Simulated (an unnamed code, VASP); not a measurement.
# Cross-check of ZrPtSe2S2 (1T-PtSSe under 1T-ZrSSe, AC) between VASP and the unnamed code

One calculation is typed for both programs; each brings its own data sets. How far apart do they land? Of the first pair: The structure shown is the start of the unnamed-code relaxation below; VASP solves that cell, so the two are compared at the walk's first step.

Method: plane waves, with VASP 6.6.1 beside it; PBE with D3(BJ), in the unnamed code.

## 1. Set-up

The cell holds 6 atoms: 2 Se, 1 Pt, 2 S and 1 Zr. Its edges and angles: a = 3.700 Å, b = 3.700 Å, c = 47.975 Å, α = 90.0°, β = 90.0°, γ = 120.0°. Vacuum lies along c.

## 2. The unnamed code: relaxation, PBE with D3(BJ)

The unnamed code runs on its default PAW (the set named soft_2) files.

The two programs are compared at the cell with which this relaxation starts, whose forces are those of its first step.

input.yaml reads:

```yaml
crystal:
  lattice:
    - [3.7, 0.0, 0.0]
    - [-1.85, 3.204293994, 0.0]
    - [0.0, 0.0, 47.9746654271]
  atoms:
    - { symbol: Se, position: [0.6666666667, 0.3333333333, 0.4116756172] }
    - { symbol: Pt, position: [0.0, 0.0, 0.4372720533] }
    - { symbol: S, position: [0.3333333333, 0.6666666667, 0.4559157933] }
    - { symbol: Se, position: [0.3333333333, 0.6666666667, 0.5194910152] }
    - { symbol: Zr, position: [0.6666666667, 0.3333333333, 0.5564830548] }
    - { symbol: S, position: [0.0, 0.0, 0.5883243828] }
  periodic: [true, true, false]
kpoints:
  mp_grid: { grid: [12, 12, 1] }
hamiltonian:
  xc: pbe
  dispersion: d3bj
scf:
  occupations: { method: fermi_dirac, width: 0.05 }
  convergence: { dr2_threshold: 1.0e-09 }
relax:
  f_tol: 0.004
  max_steps: 90
  cell: {}
output:
  write_potential: true
  write_density: true
  volumetric_format: npy
```

Launch:

```sh
$ dft run input.yaml --threads 2 --pin off --max-ram 3072MiB --backend cpu --events-out ev --progress --plain --runs-dir out
```

Numbers of over 12 decimals in the logs are rounded to 6 here.

The log of the run:

```text
Warning: relax.cell: scf.convergence.dr2_threshold = 1e-9 eV is looser than the 1.75791586682e-10 eV advised for a relaxation that steers and ends on the stress (1e-10 eV for each atom of the cell: 6, times the square of relax.cell.stress_2d_tol = 0.05 N/m over 18.5 Å (the atoms' height at the walk's start and 5 Å past either face), 2.706e-2 GPa, over a crystal's default 0.05). What an SCF threshold leaves in a stress goes as its square root, and in the free energy as the threshold itself, and one threshold admits the most on a small cell: [figures from the program's tests cut] Set scf.convergence.dr2_threshold to 1.75791586682e-10 eV or tighter. [rest of the remark cut]
Engine: dft, x86_64-unknown-linux-gnu
Pseudopotentials: kind: paw
Pseudopotential: Se, paw, valence charge 16, recommended cutoff 420 eV (normal), Se.paw
Pseudopotential: Pt, paw, valence charge 18, recommended cutoff 420 eV (normal), Pt.paw
Pseudopotential: S, paw, valence charge 6, recommended cutoff 420 eV (normal), S.paw
Pseudopotential: Zr, paw, valence charge 12, recommended cutoff 420 eV (normal), Zr.paw
Functional definition: PBE
  parameter kappa = 0.804
  parameter beta = 0.066725
  exchange = pbe_x(kappa = kappa, mu = beta*pi^2/3)
  correlation = pbe_c(beta = beta)
Crystal: 6 atoms, lattice volume = 568.782 Å³
Basis set: ecut = 420 eV, 11165 PW (Γ), exchange–correlation on 50×50×648 points (8 copies of the dense FFT grid, shifted against one another)
Bands: 45, of which v1, the nominal top of the filled ones, is band 37 counted from 1 (36 counted from 0)
Symmetry: 6 space group operations
Space group: P3m1 (ITA 156), of the structure as read, at distance tolerance 8.3e-5 Å
k-points: 19 of 144 (time reversal used)
Non-local potential: Se, projectors of the file, l = 0: 2, l = 1: 2, l = 2: 3, l = 3: 1
Non-local potential: Pt, projectors of the file, l = 0: 3, l = 1: 2, l = 2: 2, l = 3: 1
Non-local potential: S, projectors of the file, l = 0: 2, l = 1: 2, l = 2: 2
Non-local potential: Zr, projectors of the file, l = 0: 3, l = 1: 2, l = 2: 2, l = 3: 2
PAW form: soft (Blöchl's): semilocal exchange-correlation on the pseudo side does not see the compensation charge
PAW one-centre angular grid: Se, 590 points (default); XC on 64 Gauss nodes
PAW one-centre angular grid: Pt, 590 points (default); XC on 64 Gauss nodes
PAW one-centre angular grid: S, 110 points (default); XC on 64 Gauss nodes
PAW one-centre angular grid: Zr, 590 points (default); XC on 64 Gauss nodes
Initial density: superposition of atomic densities (neutral atoms: chi_scale 0, normalization atom), corrected by the library's trained network
Initial wavefunctions: pseudopotential atomic-orbital guess
Functional: x = pbe(κ = 0.804, μ = 0.219515), c = pbe(β = 0.066725)
SCF iter   1: F=—  HF=-29455.737290 eV  |F-HF|=—  |Δ(HF+E_count)|=         —  Δρ=2.00e-3  dr2=1.32e-1  ethr=1.77e-3  ⟨swp⟩=16.3  Hψ=5473  notcnv=0  defer=8
preconditioner: auto → LDOS  [insulator: Δε(μ)=0.230 eV  Ē_g=8.459 eV  σ=0.050 eV  W_gap=0.78  n_scr=28 (ndim 8)  ℏωp=9.6 eV  f_vac=0.749  D(μ)=0.18/eV (n_scr^D=2)  ε∞_Penn≈2.3  β→1.0]
SCF iter   2: F=—  HF=-29455.748014 eV  |F-HF|=—  |Δ(HF+E_count)|=   1.07e-2  Δρ=2.51e-3  dr2=1.64e-1  ethr=1.78e-4  ⟨swp⟩=4.0  Hψ=2024  notcnv=0  defer=25
SCF iter   3: F=—  HF=-29455.724808 eV  |F-HF|=—  |Δ(HF+E_count)|=   2.32e-2  Δρ=5.61e-4  dr2=6.43e-3  ethr=1.78e-4  ⟨swp⟩=2.5  Hψ=1215  notcnv=0  defer=25
SCF iter   4: F=—  HF=-29455.724519 eV  |F-HF|=—  |Δ(HF+E_count)|=   2.90e-4  Δρ=3.11e-4  dr2=3.71e-3  ethr=8.69e-6  ⟨swp⟩=3.2  Hψ=1744  notcnv=0  defer=25
SCF iter   5: F=—  HF=-29455.724217 eV  |F-HF|=—  |Δ(HF+E_count)|=   3.01e-4  Δρ=1.17e-4  dr2=5.68e-4  ethr=5.01e-6  ⟨swp⟩=2.3  Hψ=1105  notcnv=0  defer=25
SCF iter   6: F=—  HF=-29455.724156 eV  |F-HF|=—  |Δ(HF+E_count)|=   6.12e-5  Δρ=4.14e-5  dr2=8.70e-5  ethr=7.68e-7  ⟨swp⟩=2.7  Hψ=1294  notcnv=0  defer=25
SCF iter   7: F=—  HF=-29455.724133 eV  |F-HF|=—  |Δ(HF+E_count)|=   2.28e-5  Δρ=2.20e-5  dr2=6.15e-6  ethr=1.18e-7  ⟨swp⟩=3.0  Hψ=1315  notcnv=0  defer=25
SCF iter   8: F=—  HF=-29455.724349 eV  |F-HF|=—  |Δ(HF+E_count)|=   2.16e-4  Δρ=7.38e-6  dr2=3.51e-7  ethr=8.31e-9  ⟨swp⟩=3.0  Hψ=1632  notcnv=0  defer=25
SCF iter   9: F=—  HF=-29455.724350 eV  |F-HF|=—  |Δ(HF+E_count)|=   2.92e-7  Δρ=2.90e-6  dr2=7.70e-8  ethr=4.75e-10  ⟨swp⟩=3.6  Hψ=1834  notcnv=0  defer=25
[...]
SCF 6 converged in 10 iterations: F = -29456.428065 eV  dr2 = 8.22e-11
relax step   6: F+E_penalty+E_count = -29456.42806518 eV  Δ(F+E_penalty+E_count) = -2.791e-4 eV  max|allowed force component| = 5.231e-3 eV/Å  Δτ_max = 0.0054 Å  P = -0.069 N/m  Ω = 556.260 Å³  energy of the carried Pulay correction = +4.419e-4 eV  fix = [c, alpha, beta]  reactions: c -0.000 N/m  (10 SCF iters, accepted)
[...]
relax step   7: F+E_penalty+E_count = -29456.42809276 eV  Δ(F+E_penalty+E_count) = -2.758e-5 eV  max|allowed force component| = 1.864e-3 eV/Å  Δτ_max = 0.0006 Å  P = -0.001 N/m  Ω = 555.929 Å³  energy of the carried Pulay correction = +4.538e-4 eV  fix = [c, alpha, beta]  reactions: c -0.000 N/m  (8 SCF iters, accepted)
[...]
relax step   8: F+E_penalty+E_count = -29456.42766318 eV  Δ(F+E_penalty+E_count) = +4.296e-4 eV  max|allowed force component| = 1.975e-3 eV/Å  Δτ_max = 0.0000 Å  P = -0.002 N/m  Ω = 555.929 Å³  fix = [c, alpha, beta]  reactions: c -0.000 N/m  stress off target by 2.49e-3 N/m on what of the cell is left free  SCF on the basis re-selected at this cell (its energy is not comparable with the rows above)  (6 SCF iters)
basis re-selected at this cell: Δ(F+E_penalty+E_count) = +4.296e-4 eV, ΔP = -0.001 N/m vs the last step (what re-selecting the basis moved, of the pressure what is left beyond the Pulay correction that the steps carried, after the strain that the cell walked since its last selection, with what the two solves' SCF thresholds leave and, on support functions, any second-order correction that the steps lacked; it is no m [...]
SCF converged after 6 iterations
Free energy (F): -29456.427663 eV
Harris-Foulkes:  -29456.427663 eV  (|F-HF|=1.38e-10)
Internal energy: -29456.427462 eV  (E = F + TS)
E sigma→0 (E₀):  -29456.427563 eV
Entropy (-TS):   -0.000201 eV (-0.034 meV/atom)
Fermi energy:    -5.101501 eV
--- Per-component energies (eV) ---
  E_band       = -2321.900125
  E_kinetic    = 1420.546486
  E_local      = -362658.190613  (includes V_loc(G=0)·N_el)
  E_nonlocal   = -857.537067
  E_hartree    = 180289.593416
  E_xc         = -826.953215
  E_vxc        = -865.990419  (∫ρ·V_xc dr)
  E_paw        = -17430.262055  (= ΣΔE_a)
  E_vpaw       = 60.086800  (= ΣTr[D̂ρ^β])
  E_aug_tail   = -0.000945  (compensation charges beyond the density's cutoff)
  E_ewald      = 170608.261527
  E_disp       = -1.884995  (pairwise vdW)
  E_smearing   = -0.000201  (= −TS)
  E_closure    = -0.000000  (closes the sum)
  Σ components = -29456.427663   (vs F -29456.427663, Δ=0.00e0)
--- Forces (eV/Å), atoms counted from 1 ---
  atom   1  Se     0.00000000     0.00000000    -0.00099793
  atom   2  Pt     0.00000000    -0.00000000    -0.00078243
  atom   3  S      0.00000000     0.00000000     0.00197486
  atom   4  Se     0.00000000     0.00000000     0.00051592
  atom   5  Zr     0.00000000    -0.00000000    -0.00086742
  atom   6  S      0.00000000    -0.00000000     0.00015401
  max |Σ_I F_I| component: 2.98e-6 eV/Å
--- 2D stress c σ (N/m, compression-positive) ---
       -0.002492      -0.000000      -0.000000
       -0.000000      -0.002492      -0.000000
       -0.000000      -0.000000      -0.000000
  P = ½ c Tr σ = -0.0025 N/m
--- Band table (eV; the first three rows and the last of 19) ---
  k-point 0: bands = [... 33 lower, -6.2195, -6.0825, -5.3262, -5.3262, -4.0844, -4.0844, -3.4053, -2.9872, ... 4 higher]
  k-point 1: bands = [... 33 lower, -6.2001, -5.9029, -5.8185, -5.5748, -4.0158, -3.7999, -3.4496, -3.2491, ... 4 higher]
  k-point 2: bands = [... 33 lower, -6.3575, -6.2349, -5.9714, -5.6681, -4.2414, -4.1352, -3.3402, -3.2837, ... 4 higher]
  k-point 18: bands = [... 33 lower, -7.5992, -7.4344, -7.0600, -6.6760, -4.3553, -3.8807, -3.2244, -2.8113, ... 4 higher]
  the weakly bound empty levels are not read free of the cell's end (no_gap_told)
--- Relaxed structure (7 steps of the walk, 7 accepted, 1 SCFs on fresh bases) ---
  F+E_penalty+E_count = -29456.42766318 eV   max|allowed force component| = 1.975e-3 eV/Å   (the final SCF, on the basis selected at the relaxed cell)
  cell:  # Å, volume = 555.9289 Å³
    - [3.657955, 0, 0]
    - [-1.828977, 3.167882, 0]
    - [0, 0, 47.9746654271]
  atoms:
    - { symbol: Se, position: [0.666667, 0.333333, 0.402641] }
    - { symbol: Pt, position: [-6.598344802205983e-18, 0, 0.430397] }
    - { symbol: S, position: [0.333333, 0.666667, 0.455306] }
    - { symbol: Se, position: [0.333333, 0.666667, 0.527297] }
    - { symbol: Zr, position: [0.666667, 0.333333, 0.561912] }
    - { symbol: S, position: [3.1528799142523196e-18, 0, 0.591610] }
```

The job ended after 8.8 min (2 threads of Intel Xeon at 2.50GHz (Skylake/Cascade Lake), shared host; peak memory 1 GiB).

## 3. VASP: single point, PBE with D3(BJ), start cell, pair 1

The same cell, functional, mesh and smearing now go to VASP, with its own data sets.

Lines of VASP's logs that name or quote its potential files are left out.

INCAR reads:

```
SYSTEM = ZrPtSe2S2
PREC = Accurate
ENCUT = 400
EDIFF = 1E-06
NELM = 120
ISMEAR = -1
SIGMA = 0.05
LREAL = .FALSE.
ALGO = Normal
GGA = PE
IVDW = 12
NBANDS = 29
LASPH = .TRUE.
LORBIT = 11
LWAVE = .FALSE.
LCHARG = .FALSE.
ISIF = 2
LDIPOL = .TRUE.
IDIPOL = 3
DIPOL = 0.5 0.5 0.495
LVHAR = .TRUE.
GGA_COMPAT = .FALSE.
EFERMI = MIDGAP
NELMDL = -8
KPAR = 2
```

POSCAR reads:

```
ZrPtSe2S2
1.0
    3.7000000000      0.0000000000      0.0000000000
   -1.8500000000      3.2042940000      0.0000000000
    0.0000000000      0.0000000000     47.9746650000
Se Pt S Zr
2 1 2 1
Direct
    0.6666666667      0.3333333333      0.4116756209
    0.3333333333      0.6666666667      0.5194910272
    0.0000000000      0.0000000000      0.4372720477
    0.3333333333      0.6666666667      0.4559158047
    0.0000000000      0.0000000000      0.5883243791
    0.6666666667      0.3333333333      0.5564830520
```

KPOINTS reads:

```
Automatic mesh
0
Gamma
12 12 1
0 0 0
```

PAW data sets: Se, Pt, S and Zr_sv (PBE family, release 64).

Launch:

```sh
$ mpirun -np 2 vasp_std
```

The log of the run:

```text
[banner, memory and clock lines left out]
running    2 mpi-ranks, on    1 nodes
 distrk:  each k-point on    1 cores,    2 groups
 distr:  one band on    1 cores,    1 groups

 POSCAR found type information on POSCAR SePtS Zr
 POSCAR found :  4 types and       6 ions
 LDA part: xc-table for (Slater+PW92), standard interpolation
 POSCAR, INCAR and KPOINTS ok, starting setup
 FFT: planning ... GRIDC
 FFT: planning ... GRID_SOFT
 FFT: planning ... GRID
 WAVECAR not read
 entering main loop
       N       E                     dE             d eps       ncg     rms          rms(c)
DAV:   1     0.333844951370E+03    0.33384E+03   -0.15516E+04  1398   0.953E+02
DAV:   2     0.883023613484E+01   -0.32501E+03   -0.31668E+03  1604   0.219E+02
DAV:   3    -0.359261815214E+02   -0.44756E+02   -0.44175E+02  1640   0.819E+01
DAV:   4    -0.376687716905E+02   -0.17426E+01   -0.17209E+01  1685   0.158E+01
DAV:   5    -0.377222475950E+02   -0.53476E-01   -0.53339E-01  1602   0.209E+00
DAV:   6    -0.377233946035E+02   -0.11470E-02   -0.11464E-02  1573   0.360E-01
DAV:   7    -0.377234478066E+02   -0.53203E-04   -0.53191E-04  1780   0.651E-02
DAV:   8    -0.377234497119E+02   -0.19053E-05   -0.19052E-05  1442   0.126E-02    0.221E+01
DAV:   9    -0.347836153977E+02    0.29398E+01   -0.13482E+01  1226   0.253E+01    0.134E+01
DAV:  10    -0.346089226001E+02    0.17469E+00   -0.30784E+00  1254   0.121E+01    0.498E+00
DAV:  11    -0.345168304249E+02    0.92092E-01   -0.47887E-01  1357   0.517E+00    0.163E+00
DAV:  12    -0.345184484199E+02   -0.16180E-02   -0.71035E-02  1370   0.146E+00    0.557E-01
DAV:  13    -0.345163653283E+02    0.20831E-02   -0.13052E-02  1328   0.835E-01    0.248E-01
DAV:  14    -0.345164876456E+02   -0.12232E-03   -0.21215E-03  1415   0.245E-01    0.918E-02
[...]
DAV:  21    -0.345166708799E+02   -0.40374E-04   -0.39361E-06  1101   0.547E-03    0.203E-03
DAV:  22    -0.345167015891E+02   -0.30709E-04   -0.17598E-06  1008   0.370E-03    0.136E-03
DAV:  23    -0.345167195637E+02   -0.17975E-04   -0.68016E-07   877   0.218E-03    0.812E-04
DAV:  24    -0.345167326313E+02   -0.13068E-04   -0.31015E-07   813   0.156E-03    0.635E-04
DAV:  25    -0.345167389085E+02   -0.62772E-05   -0.13174E-07   751   0.961E-04    0.410E-04
DAV:  26    -0.345167425519E+02   -0.36434E-05   -0.10373E-07   770   0.710E-04    0.279E-04
DAV:  27    -0.345167440220E+02   -0.14702E-05   -0.35726E-08   726   0.535E-04    0.189E-04
DAV:  28    -0.345167447441E+02   -0.72205E-06   -0.20496E-08   701   0.342E-04
   1 F= -.36462272E+02 E0= -.36461699E+02  d E =-.114541E-02
```

(Part 1 of 2 ends here.)

[Lines on the potential files, build, host, timing and source positions are cut from VASP's logs without a mark.]

[Logs are printed without paths, hosts, clocks, repeated set-up lines and the standing remarks that a program may print on its own settings, such as how far it seeks lower states.]

[Hosts, paths, dates, database ids (printed as entryN), source tags and the programs' standing remarks are cut or masked in the printed files.]

[VASP runs that did not converge can be left out without a line of their own.]
